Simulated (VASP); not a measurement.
Level of theory: PBEsol GGA, VASP's PBE PAW potentials (set 64) (plane waves; VASP).

Gaps are without spin-orbit coupling.

```
Quantity                                               Result
---------------------------------------------  --------------
volume per atom                                30.54 Å^3/atom
band gap (over mesh and band path)                    5.09 eV
smallest direct gap (over mesh and band path)         5.09 eV
Hill bulk modulus                                    18.7 GPa
Hill shear modulus                                   102 kbar
```

### Question
Which relaxed crystal gives these values?
A. MgZn2O3, P-3m1 (164)
B. Cs2O2, Immm (71)
C. Ge3PbSe4, Pm (6)
D. KCl, Fm-3m (225)

### Answer
D, KCl, Fm-3m (225)
